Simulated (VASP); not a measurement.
Method: LDA (Ceperley-Alder, Perdew-Zunger), VASP's LDA PAW potentials (set 64) (plane waves; VASP).

A VASP calculation is set up with these files.

### INCAR
```
# general
SYSTEM  = Pt
PREC    = Accurate
ENCUT   = 500
LREAL   = .FALSE.
LASPH   = .TRUE.

# electronic loop
EDIFF   = 1E-6
NELM    = 100
ALGO    = Normal
LMAXMIX = 6

# smearing
ISMEAR  = 1
SIGMA   = 0.1

# ions
IBRION  = 2
NSW     = 40
ISIF    = 3
EDIFFG  = -0.02
PSTRESS = 450

# output
LWAVE   = .FALSE.
LCHARG  = .FALSE.
```

### POSCAR
```
Pt
1
    0.0000000000     1.8783904652     1.8783904652
    1.8783904652     0.0000000000     1.8783904652
    1.8783904652     1.8783904652    -0.0000000000
Pt
1
Direct
  0.0000000000   0.0000000000   0.0000000000
```

KPOINTS:
```
kpoints
0
gamma
17 17 17
0 0 0
```

POTCAR, in this order: Pt (LDA.64 set). Program: vasp_std.

Unless said otherwise, spin-orbit coupling is left out, though it shifts the bands of the heavy elements here.

Task: Predict the energy per atom (σ→0) and band gap (on the k-mesh).

Result: 
```
Item                                                        Result
------------------------  ----------------------------------------
energy per atom (σ→0)                               -7.314 eV/atom
band gap (on the k-mesh)  none (metal, semimetal or under 0.01 eV)
```

### OSZICAR
```
...
DAV:   5    -0.772205138680E+01   -0.72268E-05   -0.72271E-05  3403   0.733E-02    0.194E+01
DAV:   6    -0.738338043691E+01    0.33867E+00   -0.68105E-01  3028   0.781E+00    0.102E+01
DAV:   7    -0.731969383735E+01    0.63687E-01   -0.20205E-01  3107   0.406E+00    0.259E+00
DAV:   8    -0.731428758396E+01    0.54063E-02   -0.10479E-02  3171   0.111E+00    0.484E-01
DAV:   9    -0.731418628936E+01    0.10129E-03   -0.80961E-05  3161   0.104E-01    0.265E-02
DAV:  10    -0.731418957967E+01   -0.32903E-05   -0.25469E-06  3514   0.126E-02    0.265E-03
DAV:  11    -0.731418958624E+01   -0.65743E-08   -0.31564E-08  1621   0.203E-03
   1 F= -.35912195E+01 E0= -.35909197E+01  d E =-.359122E+01
```

The compound is Pt in the fcc structure. It was relaxed first under an external pressure of 45 GPa. With PSTRESS set, F and E0 in the last line of OSZICAR include the pressure-volume term, so they are enthalpies and lie above the energy in the table.
